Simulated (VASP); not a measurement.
Level of theory: r2SCAN meta-GGA, VASP's PBE PAW potentials (set 64) (plane waves; VASP).

The input files of a VASP run:

INCAR:
```
SYSTEM = Mg2Si
PREC = Accurate; ENCUT = 400; LREAL = .FALSE.
LASPH = .TRUE.
EDIFF = 1E-6; NELM = 100; ALGO = Normal
LMIXTAU = .TRUE.
ISMEAR = 0; SIGMA = 0.05
METAGGA = R2SCAN
IBRION = 2; NSW = 60; ISIF = 3
EDIFFG = -0.02
LWAVE = .FALSE.; LCHARG = .FALSE.
```

POSCAR:
```
Mg2Si
1
   -0.0000000000     3.1607800822     3.1607800822
    3.1607800822    -0.0000000000     3.1607800822
    3.1607800822     3.1607800822    -0.0000000000
Mg Si
2 1
Direct
  0.2500000000   0.2500000000   0.2500000000
  0.7500000000   0.7500000000   0.7500000000
  1.0000000000   0.0000000000   0.0000000000
```

File KPOINTS:
```
Automatic mesh
0
Gamma
6 6 6
0 0 0
```

POTCAR, in this order: Mg Si (PBE.64 set). Program: vasp_std.

**Question.** Predict the energy per atom (σ→0), volume per atom, band gap (on the k-mesh).

**Answer.** 
```
Quantity                          Result
------------------------  --------------
energy per atom (σ→0)     -5.890 eV/atom
band gap (on the k-mesh)         0.44 eV
volume per atom            21.12 Å³/atom
```

### OSZICAR
```
...
DAV:   1    -0.176690307316E+02   -0.14549E-03   -0.16763E-03   280   0.235E-01    0.363E-02
DAV:   2    -0.176689900659E+02    0.40666E-04   -0.18279E-04   272   0.740E-02    0.220E-02
DAV:   3    -0.176689816191E+02    0.84468E-05   -0.43741E-05   280   0.352E-02    0.424E-03
DAV:   4    -0.176689797238E+02    0.18953E-05   -0.16397E-06   248   0.136E-02    0.401E-03
DAV:   5    -0.176689809291E+02   -0.12053E-05   -0.48665E-06   264   0.233E-02    0.113E-03
DAV:   6    -0.176689776230E+02    0.33060E-05   -0.68084E-06   272   0.256E-02    0.112E-03
DAV:   7    -0.176689780343E+02   -0.41125E-06   -0.36560E-07   144   0.502E-03
   2 F= -.17668978E+02 E0= -.17668978E+02  d E =-.931832E-04
```

The compound is Mg2Si in the antifluorite structure. This run relaxes it. Symmetry was kept, so distortions that lower it aren't found. The start is the result of an earlier pass.
